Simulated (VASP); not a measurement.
Method: PBE GGA, VASP's PBE PAW potentials (set 64) (plane waves; VASP).

The input files of a VASP run:

INCAR:
```
ALGO = Normal
EDIFF = 1E-8
EDIFFG = -0.001
ENCUT = 400
GGA = PE
IBRION = 1
ISIF = 2
ISMEAR = 1
LASPH = .TRUE.
LCHARG = .FALSE.
LMAXMIX = 4
LREAL = .FALSE.
LWAVE = .FALSE.
NELM = 100
NSW = 30
PREC = Accurate
SIGMA = 0.1
SYSTEM = Mg2Sn
```

**POSCAR**
```
Mg2Sn
1.0
  0.0000000000   3.4053753740   3.4053753740
  3.4053753740   0.0000000000   3.4053753740
  3.4053753740   3.4053753740   0.0000000000
Mg Sn
2 1
direct
  0.2500000000   0.2500000000   0.2500000000
  0.7500000000   0.7500000000   0.7500000000
  0.0000000000   1.0000000000   1.0000000000
```

File KPOINTS:
```
Regular mesh
0
gamma
7 7 7
0 0 0
```

POTCAR, in this order: Mg Sn_d (PBE.64 set). Program: vasp_std.

Output

**OUTCAR**
```
 ion  position               nearest neighbor table
   1  0.250  0.250  0.250-   3 2.95   3 2.95   3 2.95   3 2.95   2 3.41   2 3.41   2 3.41   2 3.41
                             2 3.41   2 3.41
   2  0.750  0.750  0.750-   3 2.95   3 2.95   3 2.95   3 2.95   1 3.41   1 3.41   1 3.41   1 3.41
                             1 3.41   1 3.41
   3  0.000  0.000  0.000-   2 2.95   2 2.95   2 2.95   1 2.95   2 2.95   1 2.95   1 2.95   1 2.95
  LATTYP: Found a face centered cubic cell.
 ALAT       =     6.8107507480
 Subroutine PRICEL returns:
 Original cell was already a primitive cell.
 Subroutine GETGRP returns: Found 48 space group operations
The static configuration has the point symmetry O_h .
The dynamic configuration has the point symmetry O_h .
 Subroutine INISYM returns: Found 48 space group operations
 Subroutine IBZKPT returns following result:
 Found     20 irreducible k-points:

 Following reciprocal coordinates:
            Coordinates               Weight
  0.000000  0.000000  0.000000      1.000000
  0.142857  0.000000  0.000000      8.000000
  0.285714  0.000000  0.000000      8.000000
  0.428571  0.000000  0.000000      8.000000
  0.142857  0.142857  0.000000      6.000000
  0.285714  0.142857  0.000000     24.000000
...
```

File OSZICAR:
```
       N       E                     dE             d eps       ncg     rms          rms(c)
DAV:   1     0.793155781864E+02    0.79316E+02   -0.74437E+03   520   0.117E+03
DAV:   2    -0.173835543999E+01   -0.81054E+02   -0.79286E+02   540   0.273E+02
DAV:   3    -0.756689166034E+01   -0.58285E+01   -0.57781E+01   650   0.784E+01
DAV:   4    -0.771609360969E+01   -0.14920E+00   -0.14919E+00   648   0.133E+01
DAV:   5    -0.772092599457E+01   -0.48324E-02   -0.48323E-02   695   0.215E+00    0.319E+00
DAV:   6    -0.748175832100E+01    0.23917E+00   -0.27459E-01   610   0.231E+00    0.179E+00
DAV:   7    -0.741982031772E+01    0.61938E-01   -0.21788E-01   640   0.312E+00    0.477E-01
DAV:   8    -0.742124492120E+01   -0.14246E-02   -0.16168E-02   620   0.172E+00    0.164E-01
DAV:   9    -0.742146113485E+01   -0.21621E-03   -0.17860E-03   655   0.538E-01    0.427E-02
DAV:  10    -0.742142986013E+01    0.31275E-04   -0.17674E-04   579   0.888E-02    0.164E-02
DAV:  11    -0.742144502367E+01   -0.15164E-04   -0.50442E-05   555   0.688E-02    0.122E-02
DAV:  12    -0.742144497963E+01    0.44047E-07   -0.27654E-06   681   0.155E-02    0.850E-03
DAV:  13    -0.742144513774E+01   -0.15811E-06   -0.94110E-07   580   0.117E-02    0.561E-04
DAV:  14    -0.742144515326E+01   -0.15515E-07   -0.54618E-08   625   0.262E-03    0.847E-04
DAV:  15    -0.742144514047E+01    0.12783E-07   -0.12242E-08   450   0.122E-03    0.189E-04
DAV:  16    -0.742144514286E+01   -0.23863E-08   -0.94430E-10   325   0.228E-04
   1 F= -.74214451E+01 E0= -.74215373E+01  d E =-.742145E+01
```

File OUTCAR:
```
------------------------ aborting loop because EDIFF is reached ----------------------------------------
  FORCE on cell =-STRESS in cart. coord.  units (eV):
  Direction    XX          YY          ZZ          XY          YZ          ZX
  --------------------------------------------------------------------------------------
  Total       -0.0322834     -0.0322834     -0.0322834      0.0000000      0.0000000     -0.0000000
  in kB       -0.6548841     -0.6548841     -0.6548841      0.0000000      0.0000000     -0.0000000
  external PRESSURE =      -0.6548841 kB  Pullay stress =       0.0000000 kB
  volume of cell :       78.98
      direct lattice vectors                 reciprocal lattice vectors
     0.000000000  3.405375374  3.405375374    -0.146826692  0.146826692  0.146826692
     3.405375374  0.000000000  3.405375374     0.146826692 -0.146826692  0.146826692
     3.405375374  3.405375374  0.000000000     0.146826692  0.146826692 -0.146826692
  FREE ENERGIE OF THE ION-ELECTRON SYSTEM (eV)
  ---------------------------------------------------
  free  energy   TOTEN  =        -7.4214451429 eV

  energy  without entropy=       -7.4217215606  energy(sigma->0) =       -7.42153728

 reached required accuracy - stopping structural energy minimisation
```
(Selected blocks of OUTCAR.)

The compound is Mg2Sn in the antifluorite structure. It was relaxed first. The start is the result of an earlier pass.
